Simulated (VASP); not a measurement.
Consider the following.

```
WSe2
1.0
    3.32184     0.00000     0.00000
   -1.66092     2.87680     0.00000
    0.00000     0.00000    16.76694
W Se
1 2
Direct
  0.00000   0.00000   0.00000
  0.33333   0.66667   0.10019
  0.33333   0.66667   0.89981
```

The numbers are results of PBE GGA, VASP's PBE PAW potentials (set 64) (plane waves; VASP), not measurements. Run with 400 eV cut-off, 6×6×1 Γ-centred mesh, Gaussian smearing of 0.050 eV, potentials W_sv Se.

The cell holds a wide vacuum, so values per volume refer to the whole cell.

Problem. What does the run give for the energy per atom (σ→0)?

Solution. 
The energy per atom (σ→0) comes out as -7.207 eV/atom.

Only differences to runs with the same potentials and settings are physical.

The cell is a sheet with vacuum, built from a database entry that may be metastable or hypothetical.
